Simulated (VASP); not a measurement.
Calculation: RPBE GGA, VASP's PBE PAW potentials (set 64) (plane waves; VASP). For the first row: Numerical set-up: 520 eV cut-off, 7×7×7 Γ-centred mesh, Gaussian smearing of 0.050 eV, potentials Sn_d Te.

```tsv
system	energy (eV/atom)
SnTe (rock salt)	-3.4390
Sn (beta)	-3.4376
Te (trig)	-2.8280
```

The references are the elements' solids, relaxed at the same level; no temperature or zero-point terms are added. RPBE lacks dispersion, and trigonal Te swells here to 71.4 Å³/atom (a = 6.55 Å), far above the real crystal's volume, so its reference is one of nearly separate chains and the formation energy is relative to that. Spin-orbit coupling is left out.

Question: What is the formation energy per atom of SnTe?

Answer: The references average (1×(-3.4376) + 1×(-2.8280))/2 = -3.1328 eV, so the formation energy is -3.4390 − (-3.1328) = -0.306 eV/atom.
